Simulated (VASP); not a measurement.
Computed with PBE GGA, VASP's PBE PAW potentials (set 64) (plane waves; VASP).

VASP ran on this input.

### KPOINTS
```
Automatic mesh
0
G
 6 6 6
```

### POSCAR
```
Tb
1
    3.6627190000     0.0000000000     0.0000000000
   -1.8313600000     3.1720080000     0.0000000000
    0.0000000000     0.0000000000    17.7754490000
Tb
6
Direct
  0.6666670000   0.3333330000   0.9172400000
  0.3333330000   0.6666670000   0.0827600000
  0.3333330000   0.6666670000   0.4172400000
  0.6666670000   0.3333330000   0.5827600000
  0.0000000000   0.0000000000   0.2500000000
  0.0000000000   0.0000000000   0.7500000000
```

**INCAR**
```
! general
SYSTEM =Tb
PREC   =Accurate
ENCUT  =240   ! plane-wave cut-off (eV)
LREAL  =.FALSE.   ! projection in real space or not
LASPH  =.TRUE.   ! aspherical one-centre terms

! electronic loop
EDIFF  =1E-6
NELM   =100   ! most electronic steps
ALGO   =Normal   ! blocked Davidson
LMAXMIX=6   ! l cut-off of mixed one-centre charges

! smearing
ISMEAR =1
SIGMA  =0.1

! functional
GGA    =PE

! ions
IBRION =2
NSW    =50
ISIF   =3   ! ions, shape and volume
EDIFFG =-0.01   ! ionic stop

! output
LWAVE  =.FALSE.
LCHARG =.FALSE.
```

POTCAR, in this order: Tb_3 (PBE.64 set). Program: vasp_std.

The 4f electrons are frozen in the core of the lanthanide potential, so 4f levels, which can set the real gap, and their magnetism are missing. At this cut-off the stress carries a Pulay error, which pulls relaxed volumes low. Gaps are read on the run's mesh, which can miss a band edge. Energy and stress use the plane-wave basis of the starting cell.

Q: Estimate the energy per atom (σ→0), volume per atom, band gap (on the k-mesh).

A: 
The energy per atom (σ→0) comes out as -4.569 eV/atom. The band gap (on the k-mesh) is none (metal, semimetal or under 0.01 eV) and the volume per atom is 31.82 Å³/atom.

**OSZICAR**
```
...
DAV:   1    -0.274155625332E+02   -0.74285E-03   -0.25203E-02  1792   0.888E-01    0.203E-01
DAV:   2    -0.274151413368E+02    0.42120E-03   -0.15947E-03  2112   0.209E-01    0.758E-02
DAV:   3    -0.274149740069E+02    0.16733E-03   -0.29896E-04  2152   0.880E-02    0.429E-02
DAV:   4    -0.274149213446E+02    0.52662E-04   -0.17829E-04  2296   0.667E-02    0.276E-02
DAV:   5    -0.274149097014E+02    0.11643E-04   -0.63114E-05  2296   0.405E-02    0.126E-02
DAV:   6    -0.274149127394E+02   -0.30380E-05   -0.10347E-05  2120   0.151E-02    0.451E-03
DAV:   7    -0.274149128572E+02   -0.11779E-06   -0.10891E-06  1096   0.437E-03
   7 F= -.27414913E+02 E0= -.27414860E+02  d E =-.941353E-04
```

The structure comes from a computed database's Tb entry; how it stands against other phases isn't given here. This run relaxes it. Symmetry was kept, so distortions that lower it aren't found. The k-mesh is coarse (spacing up to 0.34 per Å, 2π included), so the numbers may not be converged in it. The run is one of a series of settings (EDIFFG = -0.01, ENCUT = 240, IBRION = 2, ISIF = 3, ISPIN removed, the spin start removed, NSW = 50, KPOINTS 6×6×6 Γ-centred mesh, POTCAR Tb_3 (PBE.64 set) against the base run), some of them coarse on purpose.
